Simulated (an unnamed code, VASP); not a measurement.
## Cross-check of NbN (NbN strained to the junction's net) between VASP and the unnamed code

One calculation is typed for both programs; each brings its own data sets. How far apart do they land? The cell is generated by rule, not measured, and may not be a known phase. The structure shown is the end of the unnamed-code relaxation below.

Method: plane waves, with VASP 6.6.1 beside it; PBE, in the unnamed code.

## (1) Starting point

Symmetry: R-3m, No. 166, trigonal system. Conventional cell: a = 3.230 Å, b = 3.230 Å, c = 7.380 Å, α = 90.00°, β = 90.00°, γ = 120.00°. Nearest to Nb lie 6 N at 2.23 Å. N has 6 Nb at 2.23 Å nearest. Farther neighbours and most contacts between anions are not listed.

## (2) the unnamed code: relaxation, PBE

The unnamed code runs on its default PAW (the set named soft_2) files.

This run makes the geometry at which the two programs are then compared.

input.yaml reads:

```yaml
crystal:
  lattice:
    - [3.23, 0.0, 0.0]
    - [-1.615, 2.7972620542, 0.0]
    - [0.0, 0.0, 7.4763334596]
  atoms:
    - { symbol: Nb, position: [0.0, 0.0, 0.0] }
    - { symbol: "N", position: [0.3333333333, 0.6666666667, 0.1666666667] }
    - { symbol: Nb, position: [0.6666666667, 0.3333333333, 0.3333333333] }
    - { symbol: "N", position: [0.0, 0.0, 0.5] }
    - { symbol: Nb, position: [0.3333333333, 0.6666666667, 0.6666666667] }
    - { symbol: "N", position: [0.6666666667, 0.3333333333, 0.8333333333] }
kpoints:
  mp_grid: { grid: [12, 12, 4] }
scf:
  occupations: { method: fermi_dirac, width: 0.1 }
  max_iter: 150
hamiltonian:
  xc: pbe
relax:
  f_tol: 0.01
  max_steps: 40
  cell: { fix: [a, b, angles] }
```

Run with:

```sh
> dft run input.yaml --threads 4 --pin off --max-ram 10240MiB --backend cpu --events-out ev --progress --plain --runs-dir out
```

Numbers of over 12 decimals in the logs are rounded to 6 here.

Output:

```text
Engine: dft, aarch64-unknown-linux-gnu
Pseudopotentials: kind: paw
Pseudopotential: Nb, paw, valence charge 13, recommended cutoff 420 eV (normal), Nb.paw
Pseudopotential: N, paw, valence charge 5, recommended cutoff 420 eV (normal), N.paw
Functional definition: PBE
  parameter kappa = 0.804
  parameter beta = 0.066725
  exchange = pbe_x(kappa = kappa, mu = beta*pi^2/3)
  correlation = pbe_c(beta = beta)
Crystal: 6 atoms, lattice volume = 67.550 Å³
Basis set: ecut = 420 eV, 1345 PW (Γ), exchange–correlation on 48×48×100 points (8 copies of the dense FFT grid, shifted against one another)
Bands: 33, of which v1, the nominal top of the filled ones, is band 27 counted from 1 (26 counted from 0)
Symmetry: 36 space group operations
Space group: R-3m (ITA 166), of the structure as read, at distance tolerance 4.1e-5 Å
k-points: 69 of 576
Non-local potential: Nb, projectors of the file, l = 0: 3, l = 1: 2, l = 2: 2, l = 3: 1
Non-local potential: N, projectors of the file, l = 0: 2, l = 1: 2, l = 2: 1
PAW form: soft (Blöchl's): semilocal exchange-correlation on the pseudo side does not see the compensation charge
PAW one-centre angular grid: Nb, 590 points (default); XC on 64 Gauss nodes
PAW one-centre angular grid: N, 110 points (default); XC on 64 Gauss nodes
Initial density: superposition of atomic densities (neutral atoms: chi_scale 0, normalization atom), corrected by the library's trained network
Initial wavefunctions: pseudopotential atomic-orbital guess
Functional: x = pbe(κ = 0.804, μ = 0.219515), c = pbe(β = 0.066725)
SCF iter   1: F=—  HF=-14814.508172 eV  |F-HF|=—  |Δ(HF+E_count)|=         —  Δρ=2.28e-3  dr2=1.45e-3  ethr=1.77e-3  ⟨swp⟩=5.3  Hψ=19972  notcnv=0  defer=4
automatic band count: the SCF goes on with 39 bands, as 33 were too few: the levels above may hold too much charge
preconditioner: auto → Kerker (q_TF=auto, 2.628 Å⁻¹)  [metal: Δε(μ)=0.017 eV  Ē_g=9.629 eV  σ=0.100 eV  W_gap=0.04  n_scr=24 (ndim 8)  ℏωp=24.7 eV  f_vac=0.000  D(μ)=3.36/eV (n_scr^D=36)]
SCF iter   2: F=—  HF=-14814.507669 eV  |F-HF|=—  |Δ(HF+E_count)|=   5.03e-4  Δρ=1.42e-3  dr2=6.97e-4  ethr=2.69e-6  ⟨swp⟩=2.0  Hψ=4498  notcnv=0  defer=6
SCF iter   3: F=—  HF=-14814.507890 eV  |F-HF|=—  |Δ(HF+E_count)|=   2.21e-4  Δρ=2.83e-4  dr2=4.80e-5  ethr=1.29e-6  ⟨swp⟩=2.0  Hψ=3492  notcnv=0  defer=6
SCF iter   4: F=—  HF=-14814.507879 eV  |F-HF|=—  |Δ(HF+E_count)|=   1.06e-5  Δρ=1.17e-4  dr2=8.83e-6  ethr=8.89e-8  ⟨swp⟩=2.1  Hψ=3130  notcnv=0  defer=6
iter 5 did not close the SCF: its close was put off for the readings that it lacked (scf_convergence_deferred on its scf_iter line)
SCF iter   5: F=-14814.507879 eV  HF=-14814.507879 eV  |F-HF|=3.09e-8  |Δ(HF+E_count)|=   4.54e-7  Δρ=1.58e-5  dr2=9.17e-8  ethr=1.63e-8  ⟨swp⟩=2.0  Hψ=3374  notcnv=0  defer=6
SCF iter   6: F=-14814.507879 eV  HF=-14814.507879 eV  |F-HF|=1.01e-9  |Δ(HF+E_count)|=   3.87e-8  Δρ=2.32e-6  dr2=1.90e-9  ethr=1.70e-10  ⟨swp⟩=2.0  Hψ=8914  notcnv=0
SCF 1 converged in 6 iterations: F = -14814.507879 eV  dr2 = 1.90e-9
  greatest PAW one-centre occupation: 0.998 electrons in one spin orbital (limit 2), on the Nb atom at site 4 (counted from 0), in its partial waves of l = 0
relax step   1: F+E_penalty+E_count = -14814.50787900 eV  Δ(F+E_penalty+E_count) = +0.000e0 eV  max|allowed force component| = 8.062e-27 eV/Å  Δτ_max = 0.0000 Å  P = -11.332 GPa  Ω = 67.550 Å³  fix = [a, b, alpha, beta, gamma]  reactions: a -14.519, b -14.519 GPa  (6 SCF iters, dr2 threshold 1.00e-7 eV, accepted)
[...]
relax step   5: F+E_penalty+E_count = -14814.52148041 eV  Δ(F+E_penalty+E_count) = +1.889e-3 eV  max|allowed force component| = 5.467e-26 eV/Å  Δτ_max = 0.0000 Å  P = -7.960 GPa  Ω = 66.695 Å³  fix = [a, b, alpha, beta, gamma]  reactions: a -11.898, b -11.898 GPa  stress off target by 8.42e-2 GPa on what of the cell is left free  SCF on the basis re-selected at this cell (its energy is not comparable with the rows above)  (8 SCF iters)
[...]
relax step   6: F+E_penalty+E_count = -14814.52152077 eV  Δ(F+E_penalty+E_count) = -4.036e-5 eV  max|allowed force component| = 1.739e-26 eV/Å  Δτ_max = 0.0000 Å  P = -7.902 GPa  Ω = 66.681 Å³  energy of the carried Pulay correction = +3.661e-5 eV  fix = [a, b, alpha, beta, gamma]  reactions: a -11.852, b -11.852 GPa  (6 SCF iters, dr2 threshold 1.77e-8 eV, accepted)
[...]
relax step   7: F+E_penalty+E_count = -14814.52147725 eV  Δ(F+E_penalty+E_count) = +4.352e-5 eV  max|allowed force component| = 7.338e-27 eV/Å  Δτ_max = 0.0000 Å  P = -7.902 GPa  Ω = 66.681 Å³  fix = [a, b, alpha, beta, gamma]  reactions: a -11.852, b -11.852 GPa  stress off target by 1.06e-3 GPa on what of the cell is left free  SCF on the basis re-selected at this cell (its energy is not comparable with the rows above)  (7 SCF iters)
basis re-selected at this cell: Δ(F+E_penalty+E_count) = +4.352e-5 eV, ΔP = -0.000 GPa vs the last step (what re-selecting the basis moved, of the pressure what is left beyond the Pulay correction that the steps carried, after the strain that the cell walked since its last selection, with what the two solves' SCF thresholds leave and, on support functions, any second-order correction that the steps lacked; it is no m [...]
SCF converged after 7 iterations
Free energy (F): -14814.521477 eV
Harris-Foulkes:  -14814.521477 eV  (|F-HF|=3.64e-12)
Internal energy: -14814.411602 eV  (E = F + TS)
E sigma→0 (E₀):  -14814.466540 eV
Entropy (-TS):   -0.109875 eV (-18.313 meV/atom)
Fermi energy:    19.503081 eV
--- Per-component energies (eV) ---
  E_band       = -81.051942
  E_kinetic    = 1575.808214
  E_local      = -2263.981947  (includes V_loc(G=0)·N_el)
  E_nonlocal   = 490.939737
  E_hartree    = 681.597622
  E_xc         = -708.741169
  E_vxc        = -870.863412  (∫ρ·V_xc dr)
  E_paw        = -9599.473519  (= ΣΔE_a)
  E_vpaw       = -376.150067  (= ΣTr[D̂ρ^β])
  E_aug_tail   = 0.000290  (compensation charges beyond the density's cutoff)
  E_ewald      = -4990.560828
  E_smearing   = -0.109875  (= −TS)
  E_closure    = 0.000000  (closes the sum)
  Σ components = -14814.521477   (vs F -14814.521477, Δ=0.00e0)
--- Forces (eV/Å), atoms counted from 1 ---
  atom   1  Nb     0.00000000     0.00000000     0.00000000
  atom   2  N     -0.00000000     0.00000000     0.00000000
  atom   3  Nb     0.00000000     0.00000000    -0.00000000
  atom   4  N      0.00000000     0.00000000     0.00000000
  atom   5  Nb     0.00000000     0.00000000     0.00000000
  atom   6  N     -0.00000000     0.00000000    -0.00000000
  max |Σ_I F_I| component: 9.88e-27 eV/Å
--- Stress (GPa, compression-positive) ---
      -11.852490      -0.000000      -0.000000
        0.000000     -11.852490       0.000000
       -0.000000       0.000000      -0.001056
  P = ⅓ Tr σ = -7.9020 GPa (-79.020 kbar)
--- Relaxed structure (5 steps of the walk, 5 accepted, 2 SCFs on fresh bases) ---
  F+E_penalty+E_count = -14814.52147725 eV   max|allowed force component| = 7.338e-27 eV/Å   (the final SCF, on the basis selected at the relaxed cell)
  cell:  # Å, volume = 66.6811 Å³
    - [3.230000, 0, 0]
    - [-1.615000, 2.797262, 0]
    - [0, 0, 7.380182]
  atoms:
    - { symbol: Nb, position: [0, 0, 0] }
    - { symbol: N, position: [0.333333, 0.666667, 0.166667] }
    - { symbol: Nb, position: [0.666667, 0.333333, 0.333333] }
    - { symbol: N, position: [0, 0, 0.5] }
    - { symbol: Nb, position: [0.333333, 0.666667, 0.666667] }
    - { symbol: N, position: [0.666667, 0.333333, 0.833333] }
```

It took 11 s on 4 threads of Arm Neoverse V2, shared host; peak memory 0.47 GiB.

## (3) VASP: single point, PBE

The same cell, functional, mesh and smearing now go to VASP, with its own data sets.

Lines of VASP's logs that name or quote its potential files are left out.

INCAR reads:

```
PREC = Accurate
ENCUT = 520
EDIFF = 1E-6
ISMEAR = -1
SIGMA = 0.1
LREAL = False
LASPH = True
NELM = 80
ALGO = Normal
ISIF = 2
LWAVE = False
LCHARG = False
GGA = PE
NBANDS = 36
```

POSCAR reads:

```
NbN
1.0
    3.2300000000      0.0000000000      0.0000000000
   -1.6150000000      2.7972620542      0.0000000000
    0.0000000000      0.0000000000      7.3801816884
Nb N
3 3
Direct
    0.0000000000      0.0000000000      0.0000000000
    0.6666666667      0.3333333333      0.3333333333
    0.3333333333      0.6666666667      0.6666666667
    0.3333333333      0.6666666667      0.1666666667
    0.0000000000      0.0000000000      0.5000000000
    0.6666666667      0.3333333333      0.8333333333
```

KPOINTS reads:

```
Automatic mesh
0
Gamma
  12 12 4
```

PAW data sets: Nb_sv and N (PBE family, release 64).

Run with:

```sh
> mpirun -np 1 vasp_std > vasp.out
```

Output:

```text
[banner, memory and clock lines left out]
POSCAR found type information on POSCAR NbN
 POSCAR found :  2 types and       6 ions
 LDA part: xc-table for (Slater+PW92), standard interpolation
 POSCAR, INCAR and KPOINTS ok, starting setup
 FFT: planning ... GRIDC
 FFT: planning ... GRID_SOFT
 FFT: planning ... GRID
 WAVECAR not read
 entering main loop
N       E                     dE             d eps       ncg     rms          rms(c)
DAV:   1     0.651392701443E+03    0.65139E+03   -0.30008E+04  4968   0.160E+03
DAV:   2    -0.154739457664E+02   -0.66687E+03   -0.65004E+03  5908   0.626E+02
DAV:   3    -0.688032755574E+02   -0.53329E+02   -0.52321E+02  8576   0.145E+02
DAV:   4    -0.718118585411E+02   -0.30086E+01   -0.29845E+01  8512   0.278E+01
DAV:   5    -0.719161708894E+02   -0.10431E+00   -0.10356E+00  7928   0.547E+00    0.212E+01
DAV:   6    -0.618338098479E+02    0.10082E+02   -0.62874E+01  7560   0.412E+01    0.765E+00
DAV:   7    -0.615288938123E+02    0.30492E+00   -0.51367E+00  9000   0.124E+01    0.444E+00
DAV:   8    -0.614933112050E+02    0.35583E-01   -0.37951E-01  6832   0.351E+00    0.118E+00
DAV:   9    -0.614923173147E+02    0.99389E-03   -0.56368E-02  9472   0.165E+00    0.552E-01
DAV:  10    -0.614930160354E+02   -0.69872E-03   -0.10332E-02  7392   0.781E-01    0.182E-01
DAV:  11    -0.614927938101E+02    0.22223E-03   -0.17071E-03  7520   0.338E-01    0.743E-02
DAV:  12    -0.614927898139E+02    0.39962E-05   -0.62063E-05  7880   0.530E-02    0.322E-02
DAV:  13    -0.614927901862E+02   -0.37226E-06   -0.78107E-06  6808   0.185E-02
   1 F= -.61492790E+02 E0= -.61437847E+02  d E =-.109887E+00
```

From OUTCAR (step 3):

```text
 ion  position               nearest neighbor table
   1  0.000  0.000  0.000-   4 2.23   6 2.23   4 2.23   6 2.23   6 2.23   4 2.23
   2  0.667  0.333  0.333-   4 2.23   4 2.23   5 2.23   4 2.23   5 2.23   5 2.23
   3  0.333  0.667  0.667-   6 2.23   6 2.23   5 2.23   6 2.23   5 2.23   5 2.23
   4  0.333  0.667  0.167-   2 2.23   2 2.23   1 2.23   2 2.23   1 2.23   1 2.23
   5  0.000  0.000  0.500-   2 2.23   3 2.23   3 2.23   2 2.23   2 2.23   3 2.23
   6  0.667  0.333  0.833-   3 2.23   3 2.23   1 2.23   3 2.23   1 2.23   1 2.23

   3 primitive cells build up your supercell.

   3 primitive cells build up your supercell.

----------------------------------------------------------------------------------------

  volume of cell :      22.2270

  direct lattice vectors                    reciprocal lattice vectors
    -1.615000000 -0.932420685 -2.460060563    -0.309597523 -0.178746213 -0.135498019
    -0.000000000  1.864841370 -2.460060563    -0.000000000  0.357492427 -0.135498019
     1.615000000 -0.932420685 -2.460060563     0.309597523 -0.178746213 -0.135498019

 Following reciprocal coordinates:
            Coordinates               Weight
  0.000000  0.000000  0.000000      1.000000
  0.083333  0.000000  0.000000      6.000000
  0.166667  0.000000  0.000000      6.000000
  0.250000  0.000000  0.000000      6.000000
  0.333333  0.000000  0.000000      6.000000
  0.416667 -0.000000  0.000000      6.000000
  0.500000  0.000000  0.000000      3.000000
  0.083333  0.083333  0.000000      6.000000
[...]
7     -19.4354      2.00000
      8     -19.4354      2.00000
      9     -19.4354      2.00000
     10     -19.0136      2.00000
     11     -19.0136      2.00000
     12     -19.0136      2.00000
     13      -2.5379      2.00000
     14      -2.5379      2.00000
     15      -2.5379      2.00000
     16       6.0168      2.00000
     17       6.0168      2.00000
     18       6.0168      2.00000
     19       7.3224      2.00000
     20       7.3224      2.00000
     21       7.3224      2.00000
     22       7.6015      2.00000
     23       7.6015      2.00000
     24       7.6015      2.00000
     25      12.2520      1.99986
     26      12.2520      1.99986
     27      12.2520      1.99986
     28      14.6443      0.00000
     29      14.6443      0.00000
     30      14.6443      0.00000
     31      15.0130      0.00000
     32      15.0130      0.00000
     33      15.0130      0.00000
     34      16.5941      0.00000
     35      16.5941      0.00000
     36      16.5942      0.00000

 k-point    20 :       0.0000    0.0000    0.2500
  band No.  band energies     occupation
      1     -43.1965      2.00000
      2     -43.1361      2.00000
      3     -43.0749      2.00000
      4     -19.7375      2.00000
      5     -19.3254      2.00000
      6     -19.0474      2.00000
      7     -19.0474      2.00000
      8     -18.9961      2.00000
      9     -18.9961      2.00000
     10     -18.9441      2.00000
     11     -18.9441      2.00000
     12     -18.8838      2.00000
     13      -3.9154      2.00000
     14      -2.9390      2.00000
     15      -1.8189      2.00000
     16       4.7787      2.00000
     17       6.2954      2.00000
     18       6.2954      2.00000
     19       6.9190      2.00000
     20       7.4354      2.00000
     21       7.4354      2.00000
     22       9.3717      2.00000
     23       9.3717      2.00000
     24       9.6680      2.00000
     25      11.2376      2.00000
     26      11.2376      2.00000
     27      12.0545      1.99998
     28      12.6493      1.99241
     29      12.6493      1.99241
     30      12.7196      1.98474
     31      13.8615      0.00285
     32      13.8615      0.00285
     33      14.5607      0.00000
     34      14.5607      0.00000
     35      14.5707      0.00000
     36      16.6869      0.00000

 k-point    21 :       0.0833    0.0000    0.2500
  band No.  band energies     occupation
      1     -43.1910      2.00000
      2     -43.1323      2.00000
      3     -43.0731      2.00000
      4     -19.7188      2.00000
      5     -19.3372      2.00000
      6     -19.0923      2.00000
      7     -19.0413      2.00000
      8     -19.0344      2.00000
      9     -19.0224      2.00000
     10     -18.9839      2.00000
     11     -18.9361      2.00000
     12     -18.8712      2.00000
     13      -3.8039      2.00000
     14      -2.9152      2.00000
     15      -1.8945      2.00000
     16       4.8703      2.00000
     17       6.2769      2.00000
     18       6.4957      2.00000
     19       6.5483      2.00000
     20       7.6295      2.00000
     21       7.7519      2.00000
     22       8.7764      2.00000
     23       8.8840      2.00000
     24       9.6433      2.00000
     25      11.2352      2.00000
     26      11.6396      2.00000
     27      11.7241      2.00000
     28      12.2913      1.99979
     29      13.2274      0.89519
     30      13.4529      0.15666
     31      13.7530      0.00842
     32      14.0688      0.00036
     33      14.2648      0.00005
     34      14.6148      0.00000
     35      15.1646      0.00000
     36      16.0931      0.00000

 k-point    22 :       0.0000    0.0833    0.2500
  band No.  band energies     occupation
      1     -43.1909      2.00000
      2     -43.1325      2.00000
      3     -43.0730      2.00000
      4     -19.7200      2.00000
      5     -19.3412      2.00000
      6     -19.0713      2.00000
      7     -19.0614      2.00000
      8     -19.0392      2.00000
      9     -18.9877      2.00000
     10     -18.9740      2.00000
     11     -18.9666      2.00000
     12     -18.8762      2.00000
     13      -3.8107      2.00000
     14      -2.8946      2.00000
     15      -1.9114      2.00000
     16       4.8990      2.00000
     17       6.3579      2.00000
     18       6.4897      2.00000
     19       6.6300      2.00000
     20       7.1790      2.00000
     21       7.9017      2.00000
     22       8.4425      2.00000
     23       9.3799      2.00000
     24       9.7270      2.00000
     25      10.9033      2.00000
     26      11.8905      2.00000
     27      12.3111      1.99974
     28      12.4442      1.99902
     29      12.4655      1.99879
     30      13.4358      0.18324
     31      13.5456      0.06509
     32      13.6919      0.01546
     33      14.5358      0.00000
     34      14.8873      0.00000
     35      15.1076      0.00000
     36      15.8524      0.00000

 [... further k-points ...]

------------------------ aborting loop because EDIFF is reached ----------------------------------------

  FORCE on cell =-STRESS in cart. coord.  units (eV):
  Direction    XX          YY          ZZ          XY          YZ          ZX
  --------------------------------------------------------------------------------------
  augment    66.25015    66.25019    67.32984     0.00003    -0.00000     0.00000
  -------------------------------------------------------------------------------------
  Total       -5.1496258     -5.1496258     -0.1965039     -0.0000000      0.0000000      0.0000000
  in kB     -123.7324255   -123.7324255     -4.7214899     -0.0000000      0.0000000      0.0000000
  external PRESSURE =     -84.0621136 kB  Pullay stress =       0.0000000 kB

 VOLUME and BASIS-vectors are now :
 -----------------------------------------------------------------------------
  energy-cutoff  :      520.00
  volume of cell :       66.68
      direct lattice vectors                 reciprocal lattice vectors
     3.230000000  0.000000000  0.000000000     0.309597523  0.178746213  0.000000000
    -1.615000000  2.797262054  0.000000000     0.000000000  0.357492427  0.000000000
     0.000000000  0.000000000  7.380181688     0.000000000  0.000000000  0.135498019

 POSITION                                       TOTAL-FORCE (eV/Angst)
 -----------------------------------------------------------------------------------
      0.00000      0.00000      0.00000         0.000000      0.000000     -0.000000
      1.61500      0.93242      2.46006         0.000000     -0.000000      0.000000
     -0.00000      1.86484      4.92012        -0.000000      0.000000     -0.000000
     -0.00000      1.86484      1.23003        -0.000000      0.000000     -0.000000
      0.00000      0.00000      3.69009        -0.000000      0.000000     -0.000000
      1.61500      0.93242      6.15015        -0.000000      0.000000     -0.000000
 -----------------------------------------------------------------------------------
    total drift:                                0.000000      0.000000     -0.000000

  FREE ENERGIE OF THE ION-ELECTRON SYSTEM (eV)
  ---------------------------------------------------
  free  energy   TOTEN  =       -61.4927901862 eV

  energy  without entropy=      -61.3829035771  energy(sigma->0) =      -61.43784688

[... 2 further parts left out ...]
```

The run ends at a pressure of -8.41 GPa.

## (4) Differences

Known differences besides the potentials themselves: the cutoff is 420 eV in the unnamed code and 520 eV in VASP; the unnamed code's pressure holds a Pulay correction, VASP's none. Total energies have different zeros and are not compared.

Both answers:

```csv
quantity,unnamed code,VASP,difference
pressure (GPa),-7.90,-8.41,+0.50
```

## (5) Outcome

```yaml
difference_in_pressure_single_point_pbe: 0.50 GPa
```

What this shows: The difference in pressure is 0.50 GPa (single point, PBE), within the 1 GPa picked in this series as the mark of a large difference. 1 further pair of this series is not shown here. How closely two codes agree says nothing of how well the functional describes the real material.

[Lines on the potential files, build, host, timing and source positions are cut from VASP's logs without a mark.]

[Logs are printed without paths, hosts, clocks, repeated set-up lines and the standing remarks that a program may print on its own settings, such as how far it seeks lower states.]

[Hosts, paths, dates, database ids (printed as entryN), source tags and the programs' standing remarks are cut or masked in the printed files.]

[VASP runs that did not converge can be left out without a line of their own.]
